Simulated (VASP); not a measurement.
Input for VASP

### INCAR
```
SYSTEM = Pt
PREC = Accurate
ENCUT = 400
EDIFF = 1E-6
NELM = 100
ALGO = Normal
LREAL = .FALSE.
LASPH = .TRUE.
ISMEAR = 1
SIGMA = 0.1
GGA = PE
LMAXMIX = 6
LWAVE = .FALSE.
LCHARG = .FALSE.
ISIF = 2
NBANDS = 3
```

POSCAR:
```
Pt
1
    0.0000000000     1.9600000000     1.9600000000
    1.9600000000     0.0000000000     1.9600000000
    1.9600000000     1.9600000000     0.0000000000
Pt
1
Direct
  0.0000000000   0.0000000000   0.0000000000
```

File KPOINTS:
```
Automatic mesh
0
Gamma
12 12 12
0 0 0
```

POTCAR, in this order: Pt (PBE.64 set). Program: vasp_std.

What VASP printed:

**standard output**
```
 POSCAR found type information on POSCAR Pt
 POSCAR found :  1 types and       1 ions
 Reading from existing POTCAR
 Reading from existing POTCAR
 LDA part: xc-table for (Slater+PW92), standard interpolation

 -----------------------------------------------------------------------------
|                                                                             |
|     EEEEEEE  RRRRRR   RRRRRR   OOOOOOO  RRRRRR      ###     ###     ###     |
|     E        R     R  R     R  O     O  R     R     ###     ###     ###     |
|     E        R     R  R     R  O     O  R     R     ###     ###     ###     |
|     EEEEE    RRRRRR   RRRRRR   O     O  RRRRRR       #       #       #      |
|     E        R   R    R   R    O     O  R   R                               |
|     E        R    R   R    R   O     O  R    R      ###     ###     ###     |
|     EEEEEEE  R     R  R     R  OOOOOOO  R     R     ###     ###     ###     |
|                                                                             |
|     The number of bands is not sufficient to hold all electrons. I am       |
|     sorry, but this calculation does not make sense. If you want to         |
|     calculate only selected states, you need to set either EFERMI or        |
|     EREF. EREF specifies around which energy states are supposed to be      |
|     calculated.                                                             |
|     I found NBANDS = 3, NELECT = 10.                                        |
|                                                                             |
|       ---->  I REFUSE TO CONTINUE WITH THIS SICK JOB ... BYE!!! <----       |
|                                                                             |
 -----------------------------------------------------------------------------
```

Problem. From input and log, find the fault in this run and mend it.

Solution. The cause: NBANDS is too small to hold all electrons. VASP stops with an error: The number of bands is not sufficient to hold all electrons. I am sorry, but this calculation does not make sense. If you want to calculate only selected states, you need to set either EFERMI or EREF. EREF specifies around which energy states are supposed to be calculated. I found NBANDS = 3, NELECT = 10. ----> I REFUSE TO CONTINUE WITH THIS SICK JOB ... BYE!!! <---- To mend it, remove NBANDS.

The mended run (PBE GGA, plane waves, VASP's PBE PAW potentials (set 64)) converges, and its OSZICAR ends with
```
   1 F= -.60829546E+01 E0= -.60822132E+01  d E =-.222435E-02
```

The compound is Pt in the fcc structure. The cell was not relaxed at this level.
